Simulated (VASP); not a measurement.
# EuGeTe (P4/nmm) in VASP: single point with PBE

Aim: the single point of EuGeTe with PBE.

Program: VASP 6.6.1. These are calculated values, not measurements. Logs are shortened: lines on timing, memory, paths and dates and some standing lists are left out, and cuts for length are marked.

### 1 Starting point

It takes space group P4/nmm (No. 129, tetragonal). The conventional cell has a = 4.138 Å, b = 4.138 Å, c = 9.089 Å, α = 90.00°, β = 90.00°, γ = 90.00°. Around Eu (site symmetry 4mm) lie 4 Ge at 3.01 Å and 5 Te at 3.19 to 3.44 Å. Around Te (site symmetry 4mm) lie 5 Eu at 3.19 to 3.44 Å and 4 Te at 3.65 Å. Ge (site symmetry -4m2) is surrounded by 4 Ge at 2.93 Å and 4 Eu at 3.01 Å.

The cell was built by a generator and needn't be a form met in nature.

### 2 Single point, PBE, collinear spin, twin_end start

INCAR

```
SYSTEM = EuGeTe
PREC     = Accurate       ! precision mode
ENCUT    = 520            ! plane-wave cutoff, eV
EDIFF    = 1E-7           ! SCF threshold, eV
ISMEAR   = -1             ! smearing method
SIGMA    = 0.0614         ! smearing width, eV
LREAL    = .FALSE.        ! projectors in reciprocal space
LASPH    = .TRUE.         ! aspherical terms in the spheres
NELM     = 150            ! most SCF steps
ALGO     = Normal         ! electronic algorithm
ISIF     = 2              ! what is computed and relaxed
LWAVE    = .FALSE.        ! write WAVECAR
LCHARG   = .FALSE.        ! write CHGCAR
ISPIN    = 2              ! spin polarisation
MAGMOM   = 7.18 7.18 -0.1 -0.1 0.03 0.03 ! initial moments
LORBIT   = 11             ! projections on sites
LMAXMIX  = 6              ! l up to which the mixer works
GGA      = PE             ! functional
NBANDS   = 50             ! bands
```

KPOINTS

```
Automatic mesh
0
Gamma
  4 4 2
  0.5 0.5 0.5
```

POSCAR

```
EuGeTe
1.0
    4.1382454800      0.0000000000      0.0000000000
    0.0000000000      4.1382454800      0.0000000000
    0.0000000000      0.0000000000      9.0891697300
Eu Te Ge
2 2 2
Direct
    0.0000000000      0.5000000000      0.2410000000
    0.5000000000      0.0000000000      0.7590000000
    0.0000000000      0.5000000000      0.6200000000
    0.5000000000      0.0000000000      0.3800000000
    0.0000000000      0.0000000000      0.0000000000
    0.5000000000      0.5000000000      0.0000000000
```

Potentials or basis: VASP PAW PBE potentials, release 64 (Eu, Te, Ge_d).

Command:

```bash
$ cat potpaw_PBE.64/Eu/POTCAR potpaw_PBE.64/Te/POTCAR potpaw_PBE.64/Ge_d/POTCAR > POTCAR
$ mpirun -np 1 vasp_std > vasp.out
```

OUTCAR:

```text
SYSTEM = EuGeTe
   PREC = Accurate
   ENCUT = 520
   EDIFF = 1E-7
   ISMEAR = -1
   LREAL = .FALSE.
   LASPH = .TRUE.
   NELM = 150
   ISIF = 2
   ISPIN = 2
   LORBIT = 11
   GGA = PE

 ion  position               nearest neighbor table
   1  0.000  0.500  0.241-   5 3.01   6 3.01   5 3.01   6 3.01   4 3.19   4 3.19   4 3.19   4 3.19
                             3 3.44
   2  0.500  0.000  0.759-   5 3.01   6 3.01   6 3.01   5 3.01   3 3.19   3 3.19   3 3.19   3 3.19
                             4 3.44
   3  0.000  0.500  0.620-   2 3.19   2 3.19   2 3.19   2 3.19   1 3.44   4 3.65   4 3.65   4 3.65
                             4 3.65
   4  0.500  0.000  0.380-   1 3.19   1 3.19   1 3.19   1 3.19   2 3.44   3 3.65   3 3.65   3 3.65
                             3 3.65
   5  0.000  0.000  0.000-   1 3.01   2 3.01   1 3.01   2 3.01
   6  0.500  0.500  0.000-   1 3.01   2 3.01   2 3.01   1 3.01

  LATTYP: Found a simple tetragonal cell.
 ALAT       =     4.1382454800
 C/A-ratio  =     2.1963824461

  Lattice vectors:

 A1 = (   4.1382454800,   0.0000000000,   0.0000000000)
 A2 = (   0.0000000000,   4.1382454800,   0.0000000000)
 A3 = (   0.0000000000,   0.0000000000,   9.0891697300)

Analysis of symmetry for initial positions (statically):
=====================================================================
 Subroutine PRICEL returns:
 Original cell was already a primitive cell.

 Routine SETGRP: Setting up the symmetry group for a
 simple tetragonal supercell.

 Subroutine GETGRP returns: Found 16 space group operations
 (whereof  8 operations were pure point group operations)
 out of a pool of 16 trial point group operations.

The static configuration has the point symmetry D_2d.
 The point group associated with its full space group is D_4h.

Analysis of symmetry for dynamics (positions and initial velocities):
=====================================================================
 Subroutine PRICEL returns:
 Original cell was already a primitive cell.

 Routine SETGRP: Setting up the symmetry group for a
 simple tetragonal supercell.

 Subroutine GETGRP returns: Found 16 space group operations
 (whereof  8 operations were pure point group operations)
 out of a pool of 16 trial point group operations.

The dynamic configuration has the point symmetry D_2d.
 The point group associated with its full space group is D_4h.

Analysis of structural, dynamic, and magnetic symmetry:
=====================================================================
 Subroutine PRICEL returns:
 Original cell was already a primitive cell.

 Routine SETGRP: Setting up the symmetry group for a
 simple tetragonal supercell.

 Subroutine GETGRP returns: Found 16 space group operations
 (whereof  8 operations were pure point group operations)
 out of a pool of 16 trial point group operations.

The overall configuration has the point symmetry D_2d.
 The point group associated with its full space group is D_4h.

 Subroutine INISYM returns: Found 16 space group operations
 (whereof  8 operations are pure point group operations),
 and found     1 'primitive' translations

----------------------------------------------------------------------------------------

                                     Primitive cell

  volume of cell :     155.6527

  direct lattice vectors                    reciprocal lattice vectors
     4.138245480  0.000000000  0.000000000     0.241648304  0.000000000  0.000000000
     0.000000000  4.138245480  0.000000000     0.000000000  0.241648304  0.000000000
     0.000000000  0.000000000  9.089169730     0.000000000  0.000000000  0.110021050

  length of vectors
     4.138245480  4.138245480  9.089169730     0.241648304  0.241648304  0.110021050

  position of ions in fractional coordinates (direct lattice)
     0.000000000  0.500000000  0.241000000
     0.500000000  0.000000000  0.759000000
     0.000000000  0.500000000  0.620000000
     0.500000000  0.000000000  0.380000000
     0.000000000  0.000000000  0.000000000
     0.500000000  0.500000000  0.000000000

  ion indices of the primitive-cell ions
   primitive index   ion index
[... 38 lines left out ...]
   k-points           NKPTS =      3   k-points in BZ     NKDIM =      3   number of bands    NBANDS=     50
   number of dos      NEDOS =    301   number of ions     NIONS =      6
   total plane-waves  NPLWV =  71680
   dimension x,y,z NGX =    32 NGY =   32 NGZ =   70
   dimension x,y,z NGXF=    64 NGYF=   64 NGZF=  140
   ions per type =               2   2   2
   NGX,Y,Z   is equivalent  to a cutoff of  12.86, 12.86, 12.80 a.u.
   NGXF,Y,Z  is equivalent  to a cutoff of  25.71, 25.71, 25.61 a.u.
 SYSTEM =  EuGeTe
   PREC   = accura    normal or accurate (medium, high low for compatibility)
   ISTART =      0    job   : 0-new  1-cont  2-samecut
   ICHARG =      2    charge: 1-file 2-atom 10-const
   ISPIN  =      2    spin polarized calculation?
   LNONCOLLINEAR =      F non collinear calculations
   LSORBIT =      F    spin-orbit coupling
   LASPH  =      T    aspherical Exc in radial PAW
   ENCUT  =  520.0 eV  38.22 Ry    6.18 a.u.   7.69  7.69 16.90*2*pi/ulx,y,z
   NELM   =    150;   NELMIN=  2; NELMDL= -5     # of ELM steps
   EDIFF  = 0.1E-06   stopping-criterion for ELM
   LREAL  =      F    real-space projection
   EDIFFG = 0.1E-05   stopping-criterion for IOM
   NSW    =      0    number of steps for IOM
   IBRION =     -1    ionic relax: 0-MD 1-quasi-New 2-CG
   NFREE  =      0    steps in history (QN), initial steepest desc. (CG)
   ISIF   =      2    stress and relaxation
   ISYM   =      2    0-nonsym 1-usesym 2-fastsym
   POTIM  = 0.5000    time-step for ionic-motion
   TEBEG  =    0.0;   TEEND  =   0.0 temperature during run
   PSTRESS=    0.0 pullay stress
   NELECT =      74.0000    total number of electrons
   NUPDOWN=      -1.0000    fix difference up-down
   EMIN   =  10.00;   EMAX   =-10.00  energy-range for DOS
   EFERMI =   0.00;   METHOD = LEGACY
   ISMEAR =    -1;   SIGMA  =   0.06  broadening in eV -4-tet -1-fermi 0-gaus
   EFERMI_NEDOS =   21; number of points for ismear=-14 and -15
   IALGO  =     38    algorithm
   IMIX   =      4    mixing-type and parameters
     AMIX     =   0.40;   BMIX     =  1.00
     AMIX_MAG =   1.60;   BMIX_MAG =  1.00
  volume/ion in A,a.u.               =      25.94       175.07
  Fermi-wavevector in a.u.,A,eV,Ry     =   1.277713  2.414527 22.212183  1.632549
  Thomas-Fermi vector in A             =   2.410297
   LORBIT       =     11    0 simple, 1 ext, 2 COOP (PROOUT), +10 PAW based schemes
   GGA     = PE    functional components
   LHFCALC =     F    Hartree Fock is set to
   AEXX    =    0.0000 exact exchange contribution
   IVDW    =     0    specifies the selected vdW correction
   LEPSILON=     F    determine dielectric tensor
   LRPA    =     F    only Hartree local field effects (RPA)
 spin polarized calculation
  energy-cutoff  :      520.00
  volume of cell :      155.65
 maximum number of plane-waves:      4195
 NGX is ok and might be reduce to    32
   NGX = 15   NGY = 15   NGZ = 33

 number of electron      74.0000038 magnetization      13.2504371

 Free energy of the ion-electron system (eV)
  ---------------------------------------------------
  ext. energy  EPLUGINS =         0.00000000
  ---------------------------------------------------
  free energy    TOTEN  =       -42.09438818 eV

  energy without entropy =      -41.99491468  energy(sigma->0) =      -42.04465143

 E-fermi :   5.0517     XC(G=0): -10.3599

 val. band max:        4.9596210606   @ k =   0.3750   0.1250   0.2500
 cond. band min:       5.0943683643   @ k =   0.3750   0.1250   0.2500
 fundamental gap:      0.1347473037
 Fermi energy:         5.0517121705

 spin component 1

 k-point     1 :       0.1250    0.1250    0.2500
  band No.  band energies     occupation
      1     -35.9151      1.00000
      2     -35.9146      1.00000
      3     -19.1649      1.00000
      4     -19.1316      1.00000
      5     -19.0633      1.00000
      6     -19.0625      1.00000
[... 145 lines left out ...]
     48       9.0308      0.00000
     49       9.1616      0.00000
 Fermi energy:         5.0517121705

 spin component 2

 k-point     1 :       0.1250    0.1250    0.2500
  band No.  band energies     occupation
      1     -32.9493      1.00000
      2     -32.9485      1.00000
      3     -19.1674      1.00000
      4     -19.1314      1.00000
      5     -19.0637      1.00000
      6     -19.0586      1.00000
[... 145 lines left out ...]
     48       9.9799      0.00000
     49      10.1930      0.00000
 [bands above 49 left out]

------------------------ aborting loop because EDIFF is reached ----------------------------------------

  FORCE on cell =-STRESS in cart. coord.  units (eV):
  Direction    XX          YY          ZZ          XY          YZ          ZX
  --------------------------------------------------------------------------------------
  -------------------------------------------------------------------------------------
  Total        1.9779282      1.9779282      4.8080505      0.0000000      0.0000000     -0.0000000
  in kB       20.3593728     20.3593728     49.4906196      0.0000000      0.0000000     -0.0000000
  external PRESSURE =      30.0697884 kB  Pullay stress =       0.0000000 kB

 VOLUME and BASIS-vectors are now :
 -----------------------------------------------------------------------------
  energy-cutoff  :      520.00
  volume of cell :      155.65
      direct lattice vectors                 reciprocal lattice vectors
     4.138245480  0.000000000  0.000000000     0.241648304  0.000000000  0.000000000
     0.000000000  4.138245480  0.000000000     0.000000000  0.241648304  0.000000000
     0.000000000  0.000000000  9.089169730     0.000000000  0.000000000  0.110021050

 POSITION                                       TOTAL-FORCE (eV/Angst)
 -----------------------------------------------------------------------------------
      0.00000      2.06912      2.19049        -0.000000      0.000000      1.558761
      2.06912      0.00000      6.89868         0.000000      0.000000     -1.558761
      0.00000      2.06912      5.63529         0.000000      0.000000      0.491326
      2.06912      0.00000      3.45388         0.000000      0.000000     -0.491326
      0.00000      0.00000      0.00000         0.000000      0.000000      0.000000
      2.06912      2.06912      0.00000         0.000000     -0.000000      0.000000
 -----------------------------------------------------------------------------------
    total drift:                                0.000000     -0.000000     -0.000000

  FREE ENERGIE OF THE ION-ELECTRON SYSTEM (eV)
  ---------------------------------------------------
  free  energy   TOTEN  =       -42.0943881797 eV

  energy  without entropy=      -41.9949146830  energy(sigma->0) =      -42.04465143

 total charge

# of ion       s       p       d       f       tot
--------------------------------------------------
    1        2.045   5.737   0.489   6.450  14.722
    2        2.045   5.737   0.489   6.450  14.722
    3        1.372   2.008   0.025   0.000   3.405
    4        1.372   2.008   0.025   0.000   3.405
    5        1.203   1.064   9.990   0.000  12.257
    6        1.203   1.064   9.990   0.000  12.257
--------------------------------------------------
tot          9.242  17.619  21.007  12.900  60.769

 magnetization (x)

# of ion       s       p       d       f       tot
--------------------------------------------------
    1       -0.010  -0.106   0.091   6.402   6.377
    2       -0.010  -0.106   0.091   6.402   6.377
    3       -0.006  -0.073   0.002   0.000  -0.077
    4       -0.006  -0.073   0.002   0.000  -0.077
    5       -0.010   0.023   0.005   0.000   0.018
    6       -0.010   0.023   0.005   0.000   0.018
--------------------------------------------------
tot         -0.051  -0.311   0.197  12.803  12.638
```

It took 6.7 min on 1 thread of Intel Xeon Platinum 8488C (Sapphire Rapids), shared host; peak memory 0.34 GiB.

What came out:

- Free energy: -42.0944 eV
- Pressure: 3.0 GPa
- Largest force: 1.559 eV/Å
- Band gap on the k mesh: none (metal or under the smearing width)
- Net moment: 13.25 μB per cell
- Site moments: Eu +6.38; Te -0.08; Ge +0.02 μB
- Valence electrons inside the program's atomic spheres: Eu 14.72; Te 3.40; Ge 12.26

Forces in eV/Å, atoms in the order of the input:
```
Eu   0.000  0.000  1.559
Eu   0.000  0.000 -1.559
Te   0.000  0.000  0.491
Te   0.000  0.000 -0.491
Ge   0.000  0.000  0.000
Ge   0.000  0.000  0.000
```

Stress tensor (GPa, compression positive):
```
2.04 0.00 0.00
0.00 2.04 0.00
0.00 0.00 4.95
```

Caveat: the k mesh is coarse (spacing up to 0.38 Å⁻¹), so the values aren't converged; spin-orbit coupling is left out, which moves the levels of the heavy elements; without U or exact exchange the f levels are misplaced, which can close gaps and shift moments and volumes; forces of over 1 eV/Å show positions far from the minimum, so gaps and moduli don't describe the material at rest. The state reached can hang on the start; a lower one may exist.
